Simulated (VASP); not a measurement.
# La3HS3 in VASP: single point with PBEsol

Aim: the single point of La3HS3 with PBEsol.

All numbers are computed with VASP 6.6.1; they aren't measurements. Logs are shortened: lines on timing, memory, paths and dates and some standing lists are left out, and cuts for length are marked.

## (1) The cell of the first run

The cell holds a slab with vacuum, 7 atoms: a = 4.105 Å, b = 4.105 Å, c = 27.379 Å, α = 90.00°, β = 90.00°, γ = 120.00°.

## (2) Single point, PBEsol

INCAR

```
ALGO = Normal
DIPOL = 0.5 0.5 0.486
EDIFF = 1E-6
ENCUT = 520
GGA = PS
IDIPOL = 3
ISIF = 2
ISMEAR = 0
LASPH = T
LCHARG = T
LDIPOL = T
LELF = T
LREAL = F
LVACPOTAV = T
LVHAR = T
LWAVE = F
NBANDS = 35
NELM = 60
PREC = Accurate
SIGMA = 0.1
```

KPOINTS

```
k-points
0
Gamma
  9 9 1
```

POSCAR

```
La3HS3
1.0
    4.1048285556      0.0000000000      0.0000000000
   -2.0524142778      3.5548858073      0.0000000000
    0.0000000000      0.0000000000     27.3789462023
La S H
3 3 1
Direct
    0.3333333334      0.6666666667      0.3104575295
    0.0000000000      0.0000000000      0.4328719737
    0.6715913763      0.3431827525      0.5654656468
    0.6666666666      0.3333333333      0.3716647516
    0.3340142425      0.6680284850      0.4953666293
   -0.0173795432     -0.0347590865      0.6183815140
    0.4046454509      0.8092909018      0.6079145914
```

Potentials or basis: VASP PAW PBE potentials, release 64 (La, S, H).

Run with:

```bash
$ cat potpaw_PBE.64/La/POTCAR potpaw_PBE.64/S/POTCAR potpaw_PBE.64/H/POTCAR > POTCAR
$ mpirun -np 1 vasp_std > vasp.out
```

OUTCAR:

```text
EDIFF = 1E-6
   ENCUT = 520
   GGA = PS
   ISIF = 2
   ISMEAR = 0
   LASPH = T
   LREAL = F
   NELM = 60
   PREC = Accurate

 ion  position               nearest neighbor table
   1  0.333  0.667  0.310-   4 2.90   4 2.90   4 2.90
   2  0.000  0.000  0.433-   4 2.90   4 2.90   4 2.90   5 2.92   5 2.92   5 2.93
   3  0.672  0.343  0.565-   7 2.23   6 2.64   6 2.85   6 2.85   5 3.04   5 3.04   5 3.07
   4  0.667  0.333  0.372-   1 2.90   2 2.90   1 2.90   2 2.90   2 2.90   1 2.90
   5  0.334  0.668  0.495-   2 2.92   2 2.92   2 2.93   3 3.04   3 3.04   3 3.07
   6  0.983  0.965  0.618-   3 2.64   3 2.85   3 2.85
   7  0.405  0.809  0.608-   3 2.23

  LATTYP: Found a hexagonal cell.
 ALAT       =     4.1048285556
 C/A-ratio  =     6.6699365958

  Lattice vectors:

 A1 = (   4.1048285556,   0.0000000000,   0.0000000000)
 A2 = (  -2.0524142778,   3.5548858073,   0.0000000000)
 A3 = (   0.0000000000,   0.0000000000,  27.3789462023)

Analysis of symmetry for initial positions (statically):
=====================================================================
 Subroutine PRICEL returns:
 Original cell was already a primitive cell.

 Routine SETGRP: Setting up the symmetry group for a
 hexagonal supercell.

 Subroutine GETGRP returns: Found  2 space group operations
 (whereof  2 operations were pure point group operations)
 out of a pool of 24 trial point group operations.

The static configuration has the point symmetry C_1h.

Analysis of symmetry for dynamics (positions and initial velocities):
=====================================================================
 Subroutine PRICEL returns:
 Original cell was already a primitive cell.

 Routine SETGRP: Setting up the symmetry group for a
 hexagonal supercell.

 Subroutine GETGRP returns: Found  2 space group operations
 (whereof  2 operations were pure point group operations)
 out of a pool of 24 trial point group operations.

The dynamic configuration has the point symmetry C_1h.

 Subroutine INISYM returns: Found  2 space group operations
 (whereof  2 operations are pure point group operations),
 and found     1 'primitive' translations

----------------------------------------------------------------------------------------

                                     Primitive cell

  volume of cell :     399.5190

  direct lattice vectors                    reciprocal lattice vectors
     4.104828556  0.000000000  0.000000000     0.243615534  0.140651494  0.000000000
    -2.052414278  3.554885807  0.000000000     0.000000000  0.281302988  0.000000000
     0.000000000  0.000000000 27.378946202     0.000000000  0.000000000  0.036524415

  length of vectors
     4.104828556  4.104828556 27.378946202     0.281302988  0.281302988  0.036524415

  position of ions in fractional coordinates (direct lattice)
     0.333333333  0.666666667  0.310457529
     0.000000000  0.000000000  0.432871974
     0.671591376  0.343182752  0.565465647
     0.666666667  0.333333333  0.371664752
     0.334014242  0.668028485  0.495366629
     0.982620457  0.965240913  0.618381514
     0.404645451  0.809290902  0.607914591

  ion indices of the primitive-cell ions
   primitive index   ion index
                 1           1
                 2           2
                 3           3
                 4           4
                 5           5
                 6           6
                 7           7

----------------------------------------------------------------------------------------

 KPOINTS: k-points

Automatic generation of k-mesh.
 Grid dimensions read from file:
 generate k-points for:    9    9    1

 Generating k-lattice:

  Cartesian coordinates                     Fractional coordinates (reciprocal lattice)
     0.027068393  0.015627944  0.000000000     0.111111111 -0.000000000  0.000000000
     0.000000000  0.031255888  0.000000000     0.000000000  0.111111111  0.000000000
     0.000000000  0.000000000  0.036524415     0.000000000  0.000000000  1.000000000

  Length of vectors
     0.031255888  0.031255888  0.036524415

  Shift w.r.t. Gamma in fractional coordinates (k-lattice)
     0.000000000  0.000000000  0.000000000

 Subroutine IBZKPT returns following result:
 ===========================================

 Found     25 irreducible k-points:

 Following reciprocal coordinates:
            Coordinates               Weight
  0.000000  0.000000  0.000000      1.000000
  0.111111  0.000000  0.000000      4.000000
  0.000000  0.111111  0.000000      2.000000
  0.222222  0.000000  0.000000      4.000000
  0.000000  0.222222  0.000000      2.000000
  0.333333  0.000000  0.000000      4.000000
[... 16 lines left out ...]
 -0.222222 -0.444444  0.000000      4.000000
  0.444444  0.333333  0.000000      4.000000
   k-points           NKPTS =     25   k-points in BZ     NKDIM =     25   number of bands    NBANDS=     35
   number of dos      NEDOS =    301   number of ions     NIONS =      7
   total plane-waves  NPLWV = 215040
   dimension x,y,z NGX =    32 NGY =   32 NGZ =  210
   dimension x,y,z NGXF=    64 NGYF=   64 NGZF=  420
   ions per type =               3   3   1
   NGX,Y,Z   is equivalent  to a cutoff of  12.96, 12.96, 12.75 a.u.
   NGXF,Y,Z  is equivalent  to a cutoff of  25.92, 25.92, 25.50 a.u.
 SYSTEM =  unknown system
   PREC   = accura    normal or accurate (medium, high low for compatibility)
   ISTART =      0    job   : 0-new  1-cont  2-samecut
   ICHARG =      2    charge: 1-file 2-atom 10-const
   ISPIN  =      1    spin polarized calculation?
   LNONCOLLINEAR =      F non collinear calculations
   LSORBIT =      F    spin-orbit coupling
   LASPH  =      T    aspherical Exc in radial PAW
   ENCUT  =  520.0 eV  38.22 Ry    6.18 a.u.   7.63  7.63 50.91*2*pi/ulx,y,z
   NELM   =     60;   NELMIN=  2; NELMDL= -5     # of ELM steps
   EDIFF  = 0.1E-05   stopping-criterion for ELM
   LREAL  =      F    real-space projection
[... 7 lines left out ...]
   TEBEG  =    0.0;   TEEND  =   0.0 temperature during run
   PSTRESS=    0.0 pullay stress
   NELECT =      52.0000    total number of electrons
   NUPDOWN=      -1.0000    fix difference up-down
   EMIN   =  10.00;   EMAX   =-10.00  energy-range for DOS
   EFERMI =   0.00;   METHOD = LEGACY
   ISMEAR =     0;   SIGMA  =   0.10  broadening in eV -4-tet -1-fermi 0-gaus
   EFERMI_NEDOS =   21; number of points for ismear=-14 and -15
   IALGO  =     38    algorithm
   IMIX   =      4    mixing-type and parameters
     AMIX     =   0.40;   BMIX     =  1.00
     AMIX_MAG =   1.60;   BMIX_MAG =  1.00
  volume/ion in A,a.u.               =      57.07       385.16
  Fermi-wavevector in a.u.,A,eV,Ry     =   0.829654  1.567818  9.365232  0.688325
  Thomas-Fermi vector in A             =   1.942237
   LORBIT       =      0    0 simple, 1 ext, 2 COOP (PROOUT), +10 PAW based schemes
   GGA     = PS    functional components
   LHFCALC =     F    Hartree Fock is set to
   AEXX    =    0.0000 exact exchange contribution
   IVDW    =     0    specifies the selected vdW correction
   LEPSILON=     F    determine dielectric tensor
   LRPA    =     F    only Hartree local field effects (RPA)
 non-spin polarized calculation
 Gauss-broadening in eV      SIGMA  =   0.10
  energy-cutoff  :      520.00
  volume of cell :      399.52
 maximum number of plane-waves:     10823
   NGX = 15   NGY = 15   NGZ =101

 dipolmoment           0.000000      0.000000     -0.004859 electrons x Angstroem

 number of electron      52.0000001 magnetization

 dipolmoment           0.000000      0.000000      0.154916 electrons x Angstroem

 Free energy of the ion-electron system (eV)
  ---------------------------------------------------
  ext. energy  EPLUGINS =         0.00000000
  ---------------------------------------------------
  free energy    TOTEN  =       -41.93492974 eV

  energy without entropy =      -41.92149677  energy(sigma->0) =      -41.92821326

 E-fermi :   0.6233     XC(G=0):  -4.6364

 val. band max:        0.6034302961   @ k =   0.0000   0.3333   0.0000
 cond. band min:       0.7140088955   @ k =   0.4444   0.0000   0.0000
 fundamental gap:      0.1105785994
 Fermi energy:         0.6233174715

 k-point     1 :       0.0000    0.0000    0.0000
  band No.  band energies     occupation
      1     -32.8521      2.00000
      2     -32.3751      2.00000
      3     -31.8506      2.00000
      4     -17.1011      2.00000
      5     -16.4976      2.00000
      6     -16.2879      2.00000
[... 27 lines left out ...]
     34       1.8961      0.00000
     35       2.0036      0.00000

 k-point     2 :       0.1111    0.0000    0.0000
  band No.  band energies     occupation
      1     -32.8464      2.00000
      2     -32.3687      2.00000
      3     -31.8437      2.00000
      4     -17.0685      2.00000
      5     -16.4863      2.00000
      6     -16.3573      2.00000
[... 27 lines left out ...]
     34       1.9336      0.00000
     35       2.0206      0.00000

 k-point     3 :       0.0000    0.1111    0.0000
  band No.  band energies     occupation
      1     -32.8464      2.00000
      2     -32.3687      2.00000
      3     -31.8434      2.00000
      4     -17.0685      2.00000
      5     -16.4849      2.00000
      6     -16.3602      2.00000
[... 27 lines left out ...]
     34       1.9489      0.00000
     35       2.0174      0.00000

 k-point     4 :       0.2222    0.0000    0.0000
  band No.  band energies     occupation
      1     -32.8321      2.00000
      2     -32.3524      2.00000
      3     -31.8263      2.00000
      4     -17.0037      2.00000
      5     -16.5594      2.00000
      6     -16.4560      2.00000
[... 27 lines left out ...]
     34       1.9802      0.00000
     35       2.0204      0.00000

 k-point     5 :       0.0000    0.2222    0.0000
  band No.  band energies     occupation
      1     -32.8321      2.00000
      2     -32.3524      2.00000
      3     -31.8250      2.00000
      4     -17.0038      2.00000
      5     -16.5601      2.00000
      6     -16.4535      2.00000
[... 638 lines left out ...]
 k-point    22 :       0.3333    0.2222    0.0000
  band No.  band energies     occupation
      1     -32.8003      2.00000
      2     -32.3160      2.00000
      3     -31.7866      2.00000
      4     -17.0121      2.00000
      5     -16.7202      2.00000
      6     -16.5983      2.00000
[... 27 lines left out ...]
     34       2.0824      0.00000
     35       2.1325      0.00000

 k-point    23 :      -0.2222   -0.4444    0.0000
  band No.  band energies     occupation
      1     -32.8003      2.00000
      2     -32.3160      2.00000
      3     -31.7855      2.00000
      4     -17.0123      2.00000
      5     -16.7233      2.00000
      6     -16.5973      2.00000
[... 27 lines left out ...]
     34       2.0829      0.00000
     35       2.1126      0.00000

 k-point    24 :       0.4444    0.3333    0.0000
  band No.  band energies     occupation
      1     -32.8003      2.00000
      2     -32.3160      2.00000
      3     -31.7873      2.00000
      4     -17.0118      2.00000
      5     -16.7195      2.00000
      6     -16.5958      2.00000
[... 27 lines left out ...]
     34       2.0815      0.00000
     35       2.1171      0.00000

 [... further k-points ...]
[... 5 lines left out ...]
  --------------------------------------------------------------------------------------
  -------------------------------------------------------------------------------------
  Total       -2.9077211     -0.0627899     -1.6891732      0.0000000     -0.0222190      0.0000000
  in kB      -11.6607351     -0.2518042     -6.7740337      0.0000000     -0.0891039      0.0000000
  external PRESSURE =      -6.2288577 kB  Pullay stress =       0.0000000 kB

 VOLUME and BASIS-vectors are now :
 -----------------------------------------------------------------------------
  energy-cutoff  :      520.00
  volume of cell :      399.52
      direct lattice vectors                 reciprocal lattice vectors
     4.104828556  0.000000000  0.000000000     0.243615534  0.140651494  0.000000000
    -2.052414278  3.554885807  0.000000000     0.000000000  0.281302988  0.000000000
     0.000000000  0.000000000 27.378946202     0.000000000  0.000000000  0.036524415

 POSITION                                       TOTAL-FORCE (eV/Angst)
 -----------------------------------------------------------------------------------
      0.00000      2.36992      8.50000         0.000000      0.009743      0.569784
      0.00000      0.00000     11.85158         0.000000     -0.004916     -0.419466
      2.05241      1.21998     15.48185        -0.000000     -0.008121      0.013084
      2.05241      1.18496     10.17579         0.000000     -0.003256     -0.155736
     -0.00000      2.37476     13.56262         0.000000     -0.001039      0.009375
      2.05241      3.43132     16.93063        -0.000000      0.006883     -0.013226
      0.00000      2.87694     16.64406         0.000000      0.000706     -0.003815
 -----------------------------------------------------------------------------------
    total drift:                               -0.000001      0.000786      0.008960

  FREE ENERGIE OF THE ION-ELECTRON SYSTEM (eV)
  ---------------------------------------------------
  free  energy   TOTEN  =       -41.9349297427 eV

  energy  without entropy=      -41.9214967742  energy(sigma->0) =      -41.92821326

 vacuum level on the upper side and lower side of the slab         5.866         3.943
```

Run time: 30 min. Hardware: 1 thread of Oxide Virtual Turin-like, shared host; peak memory 0.68 GiB.

What came out:

```
Free energy            : -41.9349 eV
Largest force          : 0.570 eV/Å
Band gap on the k mesh : zero (bands 26 and 27 overlap by 0.65 eV)
```

Forces on the atoms (eV/Å):
```
La   0.000  0.010  0.570
La   0.000 -0.005 -0.419
La   0.000 -0.008  0.013
S    0.000 -0.003 -0.156
S    0.000 -0.001  0.009
S    0.000  0.007 -0.013
H    0.000  0.001 -0.004
```

Caveat: the PAW data sets were made with another functional, which shifts forces and pressure a little; spin-orbit coupling is left out, which moves the levels of the heavy elements.
